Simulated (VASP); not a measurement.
## VASP 6.6.1 run: ZnSe

INCAR

```
NBANDS = 16
GGA = XX
NSW = 0
LWAVE = .FALSE.
ISIF = 2
IBRION = -1
LASPH = .TRUE.
NELM = 78
LCHARG = .FALSE.
ENCUT = 520
ISMEAR = 0
SIGMA = 0.01
EDIFF = 1E-7
LREAL = .FALSE.
PREC = Accurate
```

KPOINTS

```
KPOINTS created by Atomic Simulation Environment
0
Gamma
8 8 8
0 0 0
```

POSCAR

```
Zn Se
 1.0000000000000000
     0.0000000000000000    2.8324206797113822    2.8324206797113822
     2.8324206797113822    0.0000000000000000    2.8324206797113822
     2.8324206797113822    2.8324206797113822    0.0000000000000000
 Zn  Se
   1   1
Cartesian
  0.0000000000000000 -0.0000000000000000  0.0000000000000000
  1.4162103398556911  1.4162103398556911  1.4162103398556911
```

The recommended LDA PAW datasets give the neutral cell 18 valence electrons.

Command

```
mpirun -np 1 vasp_std
```

Standard output (part)

```
POSCAR found type information on POSCAR ZnSe
 POSCAR found :  2 types and       2 ions
|     EEEEEEE  RRRRRR   RRRRRR   OOOOOOO  RRRRRR      ###     ###     ###     |
|     E        R     R  R     R  O     O  R     R     ###     ###     ###     |
|     E        R     R  R     R  O     O  R     R     ###     ###     ###     |
|     EEEEE    RRRRRR   RRRRRR   O     O  RRRRRR       #       #       #      |
|     E        R    R   R    R   O     O  R    R      ###     ###     ###     |
|     EEEEEEE  R     R  R     R  OOOOOOO  R     R     ###     ###     ###     |
|     Error: One of the selected functionals does not exist.                  |
|       ---->  I REFUSE TO CONTINUE WITH THIS SICK JOB ... BYE!!! <----       |
```

VASP stopped before the first electronic step.

The fault: unknown functional word.

The run took about 0.9 s on one core of a shared host (Intel Xeon Platinum 8488C).
